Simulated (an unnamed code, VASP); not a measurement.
## AlGaAs2 (GaAs/AlAs (001) superlattice, 4 and 4 atomic planes, on GaAs): VASP beside the unnamed code

Aim: how closely do two programs agree when they are given the same cell, functional and k mesh? Of the first pair: The structure shown is the start of the unnamed-code relaxation below; VASP solves that cell, so the two are compared at the walk's first step.

Calculated with the unnamed code; plane waves, with VASP 6.6.1 beside it; PBE.

## (1) Starting point

The cell holds 32 atoms: 8 Ga, 16 As and 8 Al. Its edges and angles: a = 8.118 Å, b = 8.118 Å, c = 11.480 Å, α = 90.0°, β = 90.0°, γ = 90.0°. It derives from GaAs. Diamond or zinc-blende (001) planes, four atoms a plane, in-plane lattice constant that of GaAs (5.74 A); 4 planes of GaAs and 4 of AlAs, plane spacings from the elastic response (2 C12/C11 taken as 0.9); (so at first; earlier steps may have moved the atoms), displaced by a Gaussian of 0.015 A. Lattice constants are starting values near those of PBE. The structure's axis is c.

## (2) the unnamed code: relaxation, PBE

The unnamed code runs on its default PAW (the set named soft_2) files.

The two programs are compared at the cell with which this relaxation starts, whose forces are those of its first step.

File input.yaml:

```yaml
crystal:
  lattice:
    - [8.11759, 0.0, 0.0]
    - [0.0, 8.11759, 0.0]
    - [0.0, 0.0, 11.48]
  atoms:
    - { symbol: Ga, position: [9.0e-05, 0.00092, 0.9987] }
    - { symbol: As, position: [0.25128, 0.99923, 0.12334] }
    - { symbol: Ga, position: [0.2488, 0.25111, 0.25126] }
    - { symbol: As, position: [0.49788, 0.25114, 0.37613] }
    - { symbol: Ga, position: [0.25079, 0.75061, 0.24932] }
    - { symbol: As, position: [0.50065, 0.74888, 0.37826] }
    - { symbol: Ga, position: [0.50134, 9.0e-05, 0.99872] }
    - { symbol: As, position: [0.7501, 0.0003, 0.12383] }
    - { symbol: Al, position: [0.00411, 0.00073, 0.50345] }
    - { symbol: As, position: [0.24794, 0.00302, 0.62405] }
    - { symbol: Al, position: [0.2488, 0.251, 0.75048] }
    - { symbol: As, position: [0.49564, 0.24796, 0.87609] }
    - { symbol: Al, position: [0.25386, 0.75169, 0.75005] }
    - { symbol: As, position: [0.50147, 0.74789, 0.87567] }
    - { symbol: Al, position: [0.49751, 0.99998, 0.50107] }
    - { symbol: As, position: [0.75148, 0.99944, 0.6274] }
    - { symbol: Ga, position: [0.49964, 0.50155, 0.00103] }
    - { symbol: As, position: [0.7466, 0.50007, 0.12546] }
    - { symbol: Ga, position: [0.74856, 0.75033, 0.24893] }
    - { symbol: As, position: [0.00103, 0.75094, 0.37663] }
    - { symbol: Ga, position: [0.75458, 0.25065, 0.25092] }
    - { symbol: As, position: [0.99865, 0.25055, 0.37498] }
    - { symbol: Ga, position: [0.00235, 0.4988, 0.00021] }
    - { symbol: As, position: [0.25368, 0.50215, 0.12573] }
    - { symbol: Al, position: [0.50255, 0.4999, 0.50228] }
    - { symbol: As, position: [0.75004, 0.49833, 0.62639] }
    - { symbol: Al, position: [0.75173, 0.74936, 0.74898] }
    - { symbol: As, position: [0.99902, 0.7456, 0.87421] }
    - { symbol: Al, position: [0.74801, 0.25374, 0.74968] }
    - { symbol: As, position: [0.99715, 0.25161, 0.87477] }
    - { symbol: Al, position: [9.0e-05, 0.50035, 0.50151] }
    - { symbol: As, position: [0.24931, 0.50176, 0.62651] }
kpoints:
  mp_grid: { grid: [2, 2, 1] }
hamiltonian:
  xc: pbe
scf:
  occupations: { method: fermi_dirac, width: 0.025 }
output:
  forces: true
relax:
  f_tol: 0.04
  max_steps: 150
  cell: { fix: [a, b, alpha, beta, gamma] }
```

On the command line:

```bash
$ dft run input.yaml --threads 4 --pin off --max-ram 8192MiB --backend cpu --events-out ev --progress --plain --runs-dir out
```

Numbers of over 12 decimals in the logs are rounded to 6 here.

Output:

```text
Engine: dft, x86_64-unknown-linux-gnu
Pseudopotentials: kind: paw
Pseudopotential: Ga, paw, valence charge 13, recommended cutoff 420 eV (normal), Ga.paw
Pseudopotential: As, paw, valence charge 15, recommended cutoff 420 eV (normal), As.paw
Pseudopotential: Al, paw, valence charge 3, recommended cutoff 420 eV (normal), Al.paw
Functional definition: PBE
  parameter kappa = 0.804
  parameter beta = 0.066725
  exchange = pbe_x(kappa = kappa, mu = beta*pi^2/3)
  correlation = pbe_c(beta = beta)
Crystal: 32 atoms, lattice volume = 756.478 Å³
Basis set: ecut = 420 eV, 14735 PW (Γ), exchange–correlation on 120×120×160 points (8 copies of the dense FFT grid, shifted against one another)
Bands: 221, of which v1, the nominal top of the filled ones, is band 184 counted from 1 (183 counted from 0)
Symmetry: 1 space group operations
Space group: P1 (ITA 1), of the structure as read, at distance tolerance 9.1e-5 Å
k-points: 4
Non-local potential: Ga, projectors of the file, l = 0: 2, l = 1: 2, l = 2: 3, l = 3: 1
Non-local potential: As, projectors of the file, l = 0: 2, l = 1: 2, l = 2: 3, l = 3: 1
Non-local potential: Al, projectors of the file, l = 0: 2, l = 1: 2, l = 2: 1
PAW form: soft (Blöchl's): semilocal exchange-correlation on the pseudo side does not see the compensation charge
PAW one-centre angular grid: Ga, 590 points (default); XC on 64 Gauss nodes
PAW one-centre angular grid: As, 590 points (default); XC on 64 Gauss nodes
PAW one-centre angular grid: Al, 110 points (default); XC on 64 Gauss nodes
Initial density: superposition of atomic densities (neutral atoms: chi_scale 0, normalization atom), corrected by the library's trained network
Initial wavefunctions: pseudopotential atomic-orbital guess
Functional: x = pbe(κ = 0.804, μ = 0.219515), c = pbe(β = 0.066725)
SCF iter   1: F=—  HF=-112274.748330 eV  |F-HF|=—  |Δ(HF+E_count)|=         —  Δρ=1.42e-3  dr2=2.02e-2  ethr=1.77e-3  ⟨swp⟩=6.2  Hψ=3336  notcnv=0  defer=14
preconditioner: auto → Resta (q_TF=auto, 2.420 Å⁻¹)  ε∞=3.5  [insulator: Δε(μ)=0.832 eV  Ē_g=12.255 eV  σ=0.025 eV  W_gap=1.00  n_scr=180 (ndim 8)  ℏωp=19.5 eV  f_vac=0.047  D(μ)=0.00/eV (n_scr^D=0)  ε∞_Penn≈3.5]
SCF iter   2: F=—  HF=-112274.735537 eV  |F-HF|=—  |Δ(HF+E_count)|=   1.28e-2  Δρ=7.41e-4  dr2=6.22e-3  ethr=5.49e-6  ⟨swp⟩=2.2  Hψ=1596  notcnv=0  defer=85
SCF iter   3: F=—  HF=-112274.735921 eV  |F-HF|=—  |Δ(HF+E_count)|=   3.83e-4  Δρ=4.79e-4  dr2=1.38e-3  ethr=1.69e-6  ⟨swp⟩=2.2  Hψ=1257  notcnv=0  defer=85
SCF iter   4: F=—  HF=-112274.734942 eV  |F-HF|=—  |Δ(HF+E_count)|=   9.78e-4  Δρ=1.47e-4  dr2=1.86e-4  ethr=3.76e-7  ⟨swp⟩=2.0  Hψ=1177  notcnv=0  defer=85
SCF iter   5: F=—  HF=-112274.735040 eV  |F-HF|=—  |Δ(HF+E_count)|=   9.79e-5  Δρ=5.47e-5  dr2=2.24e-5  ethr=5.06e-8  ⟨swp⟩=2.0  Hψ=1497  notcnv=0  defer=85
SCF iter   6: F=—  HF=-112274.735132 eV  |F-HF|=—  |Δ(HF+E_count)|=   9.14e-5  Δρ=2.85e-5  dr2=6.06e-6  ethr=6.07e-9  ⟨swp⟩=2.0  Hψ=1497  notcnv=0  defer=85
SCF iter   7: F=—  HF=-112274.735136 eV  |F-HF|=—  |Δ(HF+E_count)|=   4.47e-6  Δρ=6.14e-6  dr2=2.66e-7  ethr=1.65e-9  ⟨swp⟩=2.0  Hψ=1177  notcnv=0  defer=85
SCF iter   8: F=-112274.735137 eV  HF=-112274.735137 eV  |F-HF|=7.20e-8  |Δ(HF+E_count)|=   8.22e-7  Δρ=1.66e-6  dr2=7.40e-8  ethr=2.72e-11  ⟨swp⟩=4.0  Hψ=3108  notcnv=0
SCF 1 converged in 8 iterations: F = -112274.735137 eV  dr2 = 7.40e-8
  greatest PAW one-centre occupation: 0.999 electrons in one spin orbital (limit 2), on the As atom at site 17 (counted from 0), in its partial waves of l = 2
relax step   1: F+E_penalty+E_count = -112274.73513703 eV  Δ(F+E_penalty+E_count) = +0.000e0 eV  max|allowed force component| = 4.917e-1 eV/Å  Δτ_max = 0.0000 Å  P = -0.062 GPa  Ω = 756.478 Å³  fix = [a, b, alpha, beta, gamma]  reactions: a +0.265, b +0.320 GPa; alpha +0.135, beta -0.249, gamma +0.002 GPa/rad  (8 SCF iters, dr2 threshold 1.00e-7 eV, accepted)
[...]
relax step   3: F+E_penalty+E_count = -112274.86063110 eV  Δ(F+E_penalty+E_count) = -7.298e-3 eV  max|allowed force component| = 3.561e-3 eV/Å  Δτ_max = 0.0158 Å  P = +0.425 GPa  Ω = 750.414 Å³  energy of the carried Pulay correction = +1.187e-3 eV  fix = [a, b, alpha, beta, gamma]  reactions: a +0.637, b +0.636 GPa; alpha -0.000, beta +0.000, gamma -0.000 GPa/rad  (5 SCF iters, dr2 threshold 4.92e-7 eV, accepted)
[...]
relax step   4: F+E_penalty+E_count = -112274.85954787 eV  Δ(F+E_penalty+E_count) = +1.083e-3 eV  max|allowed force component| = 3.547e-3 eV/Å  Δτ_max = 0.0000 Å  P = +0.424 GPa  Ω = 750.414 Å³  fix = [a, b, alpha, beta, gamma]  reactions: a +0.636, b +0.635 GPa; alpha -0.000, beta +0.000, gamma -0.000 GPa/rad  stress off target by 9.02e-4 GPa on what of the cell is left free  SCF on the basis re-selected at this cell (its energy is not comparable with the rows above)  (6 SCF iters)
basis re-selected at this cell: Δ(F+E_penalty+E_count) = +1.083e-3 eV, ΔP = -0.001 GPa vs the last step (what re-selecting the basis moved, of the pressure what is left beyond the Pulay correction that the steps carried, after the strain that the cell walked since its last selection, with what the two solves' SCF thresholds leave and, on support functions, any second-order correction that the steps lacked; it is no m [...]
SCF converged after 6 iterations
Free energy (F): -112274.859548 eV
Harris-Foulkes:  -112274.859548 eV  (|F-HF|=1.16e-10)
Internal energy: -112274.859548 eV  (E = F + TS)
E sigma→0 (E₀):  -112274.859548 eV
Fermi energy:    7.341083 eV
--- Per-component energies (eV) ---
  E_band       = -4813.273758
  E_kinetic    = 2756.768658
  E_local      = -53994.224495  (includes V_loc(G=0)·N_el)
  E_nonlocal   = -7243.918498
  E_hartree    = 27625.021025
  E_xc         = -2132.387776
  E_vxc        = -1956.804710  (∫ρ·V_xc dr)
  E_paw        = -49023.752898  (= ΣΔE_a)
  E_vpaw       = 374.865448  (= ΣTr[D̂ρ^β])
  E_aug_tail   = -0.000840  (compensation charges beyond the density's cutoff)
  E_ewald      = -30262.364723
  E_smearing   = -0.000000  (= −TS)
  E_closure    = 0.000000  (closes the sum)
  Σ components = -112274.859548   (vs F -112274.859548, Δ=0.00e0)
--- Forces (eV/Å), atoms counted from 1 ---
  atom   1  Ga     0.00034170     0.00027338    -0.00354738
  atom   2  As    -0.00013575    -0.00057723    -0.00060385
  atom   3  Ga    -0.00027589     0.00008597     0.00037692
  atom   4  As    -0.00115742     0.00065017    -0.00216309
  atom   5  Ga     0.00162979     0.00025706     0.00053464
  atom   6  As     0.00082171     0.00020276    -0.00155797
  atom   7  Ga    -0.00049854    -0.00078420     0.00011079
  atom   8  As     0.00039728    -0.00072966    -0.00111720
  atom   9  Al     0.00025689     0.00160349     0.00141107
  atom  10  As    -0.00120297    -0.00001996    -0.00063605
  atom  11  Al     0.00025689     0.00006936    -0.00179624
  atom  12  As    -0.00016000    -0.00047104     0.00230844
  atom  13  Al     0.00023776    -0.00038260    -0.00195756
  atom  14  As    -0.00096630    -0.00011221     0.00152343
  atom  15  Al    -0.00049696     0.00073298     0.00182909
  atom  16  As     0.00070028    -0.00018310     0.00125687
  atom  17  Ga     0.00058414    -0.00030333    -0.00341684
  atom  18  As    -0.00116431     0.00055857     0.00013655
  atom  19  Ga     0.00090837    -0.00016471     0.00128682
  atom  20  As     0.00006626     0.00004940    -0.00121345
  atom  21  Ga    -0.00064086    -0.00049151     0.00153167
  atom  22  As    -0.00052003     0.00008267    -0.00350487
  atom  23  Ga    -0.00067484    -0.00066441     0.00062916
  atom  24  As     0.00066146    -0.00017695    -0.00000883
  atom  25  Al    -0.00061681     0.00055696     0.00289001
  atom  26  As     0.00015133    -0.00067057     0.00152176
  atom  27  Al     0.00032508     0.00013701    -0.00188340
  atom  28  As     0.00039137    -0.00054307     0.00287790
  atom  29  Al     0.00056620    -0.00014711    -0.00265099
  atom  30  As     0.00125730     0.00114772     0.00166759
  atom  31  Al    -0.00043136     0.00007000     0.00300737
  atom  32  As    -0.00061159    -0.00005564     0.00115774
  max |Σ_I F_I| component: 1.89e-7 eV/Å
--- Stress (GPa, compression-positive) ---
        0.636099       0.000000      -0.000257
        0.000000       0.635485       0.000226
       -0.000257       0.000226      -0.000902
  P = ⅓ Tr σ = 0.4236 GPa (4.236 kbar)
--- Relaxed structure (3 steps of the walk, 3 accepted, 1 SCFs on fresh bases) ---
  F+E_penalty+E_count = -112274.85954787 eV   max|allowed force component| = 3.547e-3 eV/Å   (the final SCF, on the basis selected at the relaxed cell)
  cell:  # Å, volume = 750.4145 Å³
    - [8.11759, 0.0, 0]
    - [0.0, 8.11759, 0]
    - [0, 0, 11.387987]
  atoms:
    - { symbol: Ga, position: [0.000129063, 0.000285083, 1.000330] }
    - { symbol: As, position: [0.250175, 1.000336, 0.125510] }
    - { symbol: Ga, position: [0.250192, 0.250304, 0.250788] }
    - { symbol: As, position: [0.500242, 0.250252, 0.376650] }
    - { symbol: Ga, position: [0.250027, 0.750312, 0.250731] }
    - { symbol: As, position: [0.500048, 0.750243, 0.376629] }
    - { symbol: Ga, position: [0.500158, 0.000384361, 1.000214] }
    - { symbol: As, position: [0.750110, 0.000344644, 0.125528] }
    - { symbol: Al, position: [0.000167296, 0.000212721, 0.500815] }
    - { symbol: As, position: [0.250212, 0.000292007, 0.625517] }
    - { symbol: Al, position: [0.250088, 0.250319, 0.750235] }
    - { symbol: As, position: [0.500093, 0.250401, 0.874336] }
    - { symbol: Al, position: [0.250207, 0.750303, 0.750257] }
    - { symbol: As, position: [0.500188, 0.750299, 0.874387] }
    - { symbol: Al, position: [0.500164, 1.000233, 0.500730] }
    - { symbol: As, position: [0.750115, 1.000305, 0.625495] }
    - { symbol: Ga, position: [0.500142, 0.500329, 0.000355767] }
    - { symbol: As, position: [0.750239, 0.500303, 0.125491] }
    - { symbol: Ga, position: [0.750048, 0.750306, 0.250728] }
    - { symbol: As, position: [5.8942328024808616e-5, 0.750297, 0.376644] }
    - { symbol: Ga, position: [0.750274, 0.250340, 0.250766] }
    - { symbol: As, position: [1.000225, 0.250241, 0.376731] }
    - { symbol: Ga, position: [0.000176289, 0.500313, 0.000151544] }
    - { symbol: As, position: [0.250081, 0.500295, 0.125513] }
    - { symbol: Al, position: [0.500179, 0.500250, 0.500726] }
    - { symbol: As, position: [0.750172, 0.500329, 0.625462] }
    - { symbol: Al, position: [0.750130, 0.750304, 0.750233] }
    - { symbol: As, position: [1.000158, 0.750357, 0.874307] }
    - { symbol: Al, position: [0.750078, 0.250336, 0.750227] }
    - { symbol: As, position: [1.000072, 0.250231, 0.874329] }
    - { symbol: Al, position: [0.000192862, 0.500305, 0.500740] }
    - { symbol: As, position: [0.250188, 0.500317, 0.625482] }
```

The job ended after 28 s (4 threads of Intel Xeon Platinum 8488C (Sapphire Rapids), shared host; peak memory 3.2 GiB).

Reading the cycles: dr2 is the Hartree energy of the density residual (eV), the measure of convergence; HF is the Harris–Foulkes estimate of the energy, which meets the free energy F at convergence.

## (3) VASP: single point, PBE, start cell, pair 1

The same cell, functional, mesh and smearing now go to VASP, with its own data sets.

Lines of VASP's logs that name or quote its potential files are left out.

File INCAR:

```
SYSTEM = AlGaAs2
PREC = Accurate
ENCUT = 400
EDIFF = 1E-06
NELM = 120
ISMEAR = -1
SIGMA = 0.025
LREAL = Auto
ALGO = Normal
GGA = PE
NBANDS = 128
LORBIT = 11
LWAVE = .FALSE.
LCHARG = .FALSE.
ISIF = 2
LASPH = .TRUE.
GGA_COMPAT = .FALSE.
EFERMI = MIDGAP
KPAR = 4
```

File POSCAR:

```
AlGaAs2
1.0
    8.1175900000      0.0000000000      0.0000000000
    0.0000000000      8.1175900000      0.0000000000
    0.0000000000      0.0000000000     11.4800000000
Ga As Al
8 16 8
Direct
    0.0000862325      0.0009239195      0.9987020906
    0.2488053720      0.2511090114      0.2512630662
    0.2507887193      0.7506045514      0.2493205575
    0.5013433790      0.0000862325      0.9987195122
    0.4996433671      0.5015528008      0.0010278746
    0.7485596094      0.7503335350      0.2489285714
    0.7545835648      0.2506532111      0.2509233449
    0.0023529151      0.4988056800      0.0002090592
    0.2512814764      0.9992251395      0.1233362369
    0.4978817605      0.2511459682      0.3761324042
    0.5006535191      0.7488799015      0.3782578397
    0.7500994753      0.0002956543      0.1238327526
    0.2479430471      0.0030181372      0.6240505226
    0.4956397157      0.2479553661      0.8760888502
    0.5014665683      0.7478943874      0.8756707317
    0.7514791952      0.9994345612      0.6274041812
    0.7466009000      0.5000745295      0.1254616725
    0.0010347899      0.7509371624      0.3766289199
    0.9986461499      0.2505546597      0.3749825784
    0.2536836672      0.5021441093      0.1257317073
    0.7500378807      0.4983252419      0.6263937282
    0.9990157177      0.7456030669      0.8742073171
    0.9971555597      0.2516140874      0.8747735192
    0.2493104481      0.5017622225      0.6265069686
    0.0041145217      0.0007268167      0.5034494774
    0.2488053720      0.2509981411      0.7504790941
    0.2538561322      0.7516886169      0.7500522648
    0.4975121927      0.9999765940      0.5010714286
    0.5025506339      0.4999020645      0.5022822300
    0.7517255737      0.7493603397      0.7489808362
    0.7480052577      0.2537452618      0.7496777003
    0.0000862325      0.5003455459      0.5015069686
```

File KPOINTS:

```
Automatic mesh
0
Gamma
2 2 1
0 0 0
```

The projector-augmented-wave data sets are Ga_d, As and Al (PBE family, release 64).

On the command line:

```bash
$ mpirun -np 4 vasp_std
```

Output:

```text
[banner, memory and clock lines left out]
running    4 mpi-ranks, on    1 nodes
[...]
LDA part: xc-table for (Slater+PW92), standard interpolation
 POSCAR, INCAR and KPOINTS ok, starting setup
[...]
entering main loop
       N       E                     dE             d eps       ncg     rms          rms(c)
DAV:   1     0.165643930004E+04    0.16564E+04   -0.69928E+04  1040   0.154E+03
DAV:   2     0.167841736630E+03   -0.14886E+04   -0.14292E+04  1200   0.399E+02
DAV:   3    -0.114397037580E+03   -0.28224E+03   -0.26180E+03  1248   0.156E+02
DAV:   4    -0.142190600479E+03   -0.27794E+02   -0.27280E+02  1360   0.460E+01
[...]
DAV:  15    -0.140248396822E+03   -0.23374E-05   -0.14591E-05  1192   0.357E-02    0.249E-03
DAV:  16    -0.140248397902E+03   -0.10798E-05   -0.44071E-06   864   0.203E-02    0.123E-03
DAV:  17    -0.140248398640E+03   -0.73850E-06   -0.10180E-06   624   0.501E-03
   1 F= -.14024840E+03 E0= -.14024840E+03  d E =-.285547E-07
```

OUTCAR, selected parts (step 3):

```text
  Total        1.4497973      1.6996695     -3.3806415     -0.0070466     -0.6448804      1.1920994
  in kB        3.0705895      3.5998048     -7.1600093     -0.0149243     -1.3658205      2.5247997
  external PRESSURE =      -0.1632050 kB  Pullay stress =       0.0000000 kB

 POSITION                                       TOTAL-FORCE (eV/Angst)
 -----------------------------------------------------------------------------------
      0.00070      0.00750     11.46510        -0.006549     -0.197643     -0.024151
      2.01970      2.03840      2.88450         0.071825     -0.075526     -0.203939
      2.03580      6.09310      2.86220         0.016516      0.059198      0.196930
      4.06970      0.00070     11.46530        -0.036284     -0.118301      0.128197
      4.05590      4.07140      0.01180        -0.006725     -0.232020     -0.102483
      6.07650      6.09090      2.85770         0.088570      0.049554      0.189856
      6.12540      2.03470      2.88060        -0.497100     -0.070905     -0.120014
      0.01910      4.04910      0.00240        -0.123732      0.055221      0.232644
      2.03980      8.11130      1.41590        -0.047125      0.160943      0.137557
      4.04160      2.03870      4.31800         0.260325     -0.090803      0.069956
      4.06410      6.07910      4.34240        -0.038280      0.094360     -0.133727
      6.08900      0.00240      1.42160         0.052656      0.067630      0.116319
      2.01270      0.02450      7.16410         0.331307     -0.111787      0.386944
      4.02340      2.01280     10.05750         0.243558      0.271031     -0.213310
[...]
-----------------------------------------------------------------------------------
    total drift:                                0.015315      0.012284      0.011761

  FREE ENERGIE OF THE ION-ELECTRON SYSTEM (eV)
  ---------------------------------------------------
  free  energy   TOTEN  =      -140.2483986401 eV

  energy  without entropy=     -140.2483986116  energy(sigma->0) =     -140.24839863

[... 3 further parts left out ...]
[key lines of the parts left out:]
E-fermi :   4.0091
```

The run ends at a pressure of -0.02 GPa, with forces up to 0.64 eV/Å.

## (4) Side by side

Known differences besides the potentials themselves: the data sets hold 368 valence electrons in the unnamed code (on its default PAW (the set named soft_2) files) and 208 in VASP; the cutoff is 420 eV in the unnamed code and 400 eV in VASP (PREC = Accurate, projectors in real space). Total energies have different zeros and are not compared.

Forces on 9 of the 32 atoms, those with the largest forces and the largest differences (eV/Å; atoms numbered as in POSCAR):

```
atom         unnamed x, y, z            VASP x, y, z
 Ga7  -0.492, -0.070, -0.116  -0.497, -0.071, -0.120
 As9    -0.055, 0.162, 0.133    -0.047, 0.161, 0.138
As13    0.335, -0.106, 0.382    0.331, -0.112, 0.387
As14    0.240, 0.272, -0.211    0.244, 0.271, -0.213
As19    0.213, -0.040, 0.373    0.212, -0.037, 0.376
As22    0.240, 0.310, -0.086    0.245, 0.314, -0.087
As23   0.096, -0.098, -0.128   0.100, -0.094, -0.134
Al25  -0.482, -0.029, -0.416  -0.487, -0.028, -0.420
Al31   -0.122, -0.362, 0.265   -0.123, -0.364, 0.268
```

The forces differ by 2.8 meV/Å r.m.s., which is 1.5 % of the r.m.s. force of 0.181 eV/Å (both taken over all components).

## (5) the unnamed code: relaxation, PBE

This run makes the geometry at which the two programs are then compared. The cell compared in this pair holds 750.41 Å³, against 756.48 Å³ for the pair before.

The structure compared here is the end of the unnamed-code relaxation.

This is the run of step 2 again, met here at its other cell.

(Continued in part 2 of 2.)

[Lines on the potential files, build, host, timing and source positions are cut from VASP's logs without a mark.]

[Logs are printed without paths, hosts, clocks, repeated set-up lines and the standing remarks that a program may print on its own settings, such as how far it seeks lower states.]

[Hosts, paths, dates, database ids (printed as entryN), source tags and the programs' standing remarks are cut or masked in the printed files.]

[VASP runs that did not converge can be left out without a line of their own.]
